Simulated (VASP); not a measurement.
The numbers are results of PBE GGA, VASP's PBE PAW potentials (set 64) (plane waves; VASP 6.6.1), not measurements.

Input for VASP

File POSCAR:
```
TlCl
1
    3.5938645854    -0.0000000000    -0.0000000000
   -0.0000000000     3.5938645854    -0.0000000000
   -0.0000000000     0.0000000000     3.5938645854
Tl Cl
1 1
Direct
  0.0000000000   0.0000000000   0.0000000000
  0.5000000000   0.5000000000   0.5000000000
```

**INCAR**
```
SYSTEM = TlCl
PREC = Accurate
ENCUT = 500
EDIFF = 1E-6
NELM = 100
ALGO = Normal
LREAL = .FALSE.
LASPH = .TRUE.
ISMEAR = 0
SIGMA = 0.05
GGA = PE
LMAXMIX = 4
LWAVE = .FALSE.
LCHARG = .FALSE.
IBRION = 2
ISIF = 3
NSW = 40
EDIFFG = -0.02
PSTRESS = 100
```

**KPOINTS**
```
Automatic mesh
0
Gamma
7 7 7
0 0 0
```

POTCAR, in this order: Tl_d Cl (PBE.64 set). Program: vasp_std.

The resulting files:

**OUTCAR**
```
 ion  position               nearest neighbor table
   1  0.000  0.000  0.000-   2 3.11   2 3.11   2 3.11   2 3.11   2 3.11   2 3.11   2 3.11   2 3.11
  LATTYP: Found a simple cubic cell.
 ALAT       =     3.5938645854
 Subroutine PRICEL returns:
 Original cell was already a primitive cell.
 Subroutine GETGRP returns: Found 48 space group operations
The static configuration has the point symmetry O_h .
The dynamic configuration has the point symmetry O_h .
 Subroutine INISYM returns: Found 48 space group operations
 Subroutine IBZKPT returns following result:
 Found     20 irreducible k-points:

 Following reciprocal coordinates:
            Coordinates               Weight
  0.000000  0.000000  0.000000      1.000000
  0.142857  0.000000  0.000000      6.000000
  0.285714  0.000000  0.000000      6.000000
  0.428571  0.000000  0.000000      6.000000
  0.142857  0.142857  0.000000     12.000000
  0.285714  0.142857  0.000000     24.000000
  0.428571  0.142857  0.000000     24.000000
  0.285714  0.285714  0.000000     12.000000
  0.428571  0.285714  0.000000     24.000000
  0.428571  0.428571  0.000000     12.000000
  0.142857  0.142857  0.142857      8.000000
  0.285714  0.142857  0.142857     24.000000
  0.428571  0.142857  0.142857     24.000000
  0.285714  0.285714  0.142857     24.000000
  0.428571  0.285714  0.142857     48.000000
  0.428571  0.428571  0.142857     24.000000
  0.285714  0.285714  0.285714      8.000000
  0.428571  0.285714  0.285714     24.000000
  0.428571  0.428571  0.285714     24.000000
  0.428571  0.428571  0.428571      8.000000
   k-points           NKPTS =     20   k-points in BZ     NKDIM =     20   number of bands    NBANDS=     14
   number of dos      NEDOS =    301   number of ions     NIONS =      2
   total plane-waves  NPLWV =  21952
   dimension x,y,z NGX =    28 NGY =   28 NGZ =   28
   dimension x,y,z NGXF=    56 NGYF=   56 NGZF=   56
...
```

File OSZICAR:
```
       N       E                     dE             d eps       ncg     rms          rms(c)
DAV:   1     0.104289754465E+03    0.10429E+03   -0.10183E+04   568   0.125E+03
DAV:   2    -0.205802198641E+01   -0.10635E+03   -0.10388E+03   692   0.268E+02
DAV:   3    -0.595229980429E+01   -0.38943E+01   -0.38879E+01   632   0.473E+01
DAV:   4    -0.597911755629E+01   -0.26818E-01   -0.26816E-01   674   0.474E+00
DAV:   5    -0.597948784674E+01   -0.37029E-03   -0.37029E-03   650   0.534E-01    0.502E+00
DAV:   6    -0.571438884448E+01    0.26510E+00   -0.53910E-01   584   0.494E+00    0.319E+00
DAV:   7    -0.569877346163E+01    0.15615E-01   -0.11714E-01   602   0.205E+00    0.160E+00
DAV:   8    -0.569871393210E+01    0.59530E-04   -0.14036E-02   638   0.103E+00    0.180E-01
DAV:   9    -0.569845321237E+01    0.26072E-03   -0.86297E-04   668   0.237E-01    0.637E-02
DAV:  10    -0.569852659232E+01   -0.73380E-04   -0.36739E-04   608   0.133E-01    0.232E-02
DAV:  11    -0.569852453899E+01    0.20533E-05   -0.42660E-05   614   0.552E-02    0.118E-02
DAV:  12    -0.569852573830E+01   -0.11993E-05   -0.33952E-06   632   0.167E-02    0.299E-03
DAV:  13    -0.569852554689E+01    0.19141E-06   -0.48423E-07   310   0.681E-03
   1 F= -.28013518E+01 E0= -.28013518E+01  d E =-.280135E+01
```

File OUTCAR:
```
------------------------ aborting loop because EDIFF is reached ----------------------------------------
  FORCE on cell =-STRESS in cart. coord.  units (eV):
  Direction    XX          YY          ZZ          XY          YZ          ZX
  --------------------------------------------------------------------------------------
  Total        2.8982951      2.8982951      2.8982951      0.0000000      0.0000000      0.0000000
  in kB      100.0387054    100.0387054    100.0387054      0.0000000      0.0000000      0.0000000
  external PRESSURE =       0.0387054 kB  Pullay stress =     100.0000000 kB
  volume of cell :       46.42
      direct lattice vectors                 reciprocal lattice vectors
     3.593864585  0.000000000  0.000000000     0.278251998  0.000000000  0.000000000
     0.000000000  3.593864585  0.000000000     0.000000000  0.278251998  0.000000000
     0.000000000  0.000000000  3.593864585     0.000000000  0.000000000  0.278251998
  FREE ENERGIE OF THE ION-ELECTRON SYSTEM (eV)
  ---------------------------------------------------
  free  energy   TOTEN  =        -5.6985255469 eV

  energy  without entropy=       -5.6985255469  energy(sigma->0) =       -5.69852555
  enthalpy is  TOTEN    =        -2.8013517742 eV   P V=        2.8971737727

 reached required accuracy - stopping structural energy minimisation
```
(Selected blocks of OUTCAR.)

OUTCAR:
```
 val. band max:        4.9053076601   @ k =   0.4286   0.0000   0.0000

 cond. band min:       7.1485048529   @ k =   0.4286   0.4286   0.4286


 Fermi energy:         5.1489104665

 k-point     1 :       0.0000    0.0000    0.0000
  band No.  band energies     occupation
      1     -10.0216      2.00000
      2      -5.3443      2.00000
      3      -5.3443      2.00000
      4      -4.9227      2.00000
      5      -4.9227      2.00000
      6      -4.9227      2.00000
      7       0.1017      2.00000
      8       2.6277      2.00000
      9       2.6277      2.00000
     10       2.6277      2.00000
     11      12.4116      0.00000
     12      12.4116      0.00000
     13      13.7613      0.00000
     14      13.7613      0.00000

 k-point     2 :       0.1429    0.0000    0.0000
  band No.  band energies     occupation
      1      -9.9423      2.00000
      2      -5.3383      2.00000
      3      -5.2909      2.00000
      4      -4.9542      2.00000
      5      -4.9542      2.00000
      6      -4.9199      2.00000
      7      -0.3337      2.00000
      8       2.7447      2.00000
      9       2.7447      2.00000
     10       3.0062      2.00000
     11      11.3278      0.00000
     12      12.5040      0.00000
     13      13.3168      0.00000
     14      13.3168      0.00000

 k-point     3 :       0.2857    0.0000    0.0000
  band No.  band energies     occupation
      1      -9.7518      2.00000
      2      -5.3249      2.00000
      3      -5.1823      2.00000
      4      -5.0235      2.00000
      5      -5.0235      2.00000
      6      -4.9134      2.00000
      7      -1.0948      2.00000
      8       3.0213      2.00000
      9       3.0213      2.00000
     10       3.8364      2.00000
     11       9.1407      0.00000
     12      12.4016      0.00000
     13      12.4016      0.00000
     14      12.7482      0.00000

 k-point     4 :       0.4286    0.0000    0.0000
  band No.  band energies     occupation
...
```

Unless said otherwise, spin-orbit coupling is left out, though it shifts the bands of the heavy elements here.

The compound is TlCl in the CsCl type structure. It was relaxed first under an external pressure of 10 GPa.
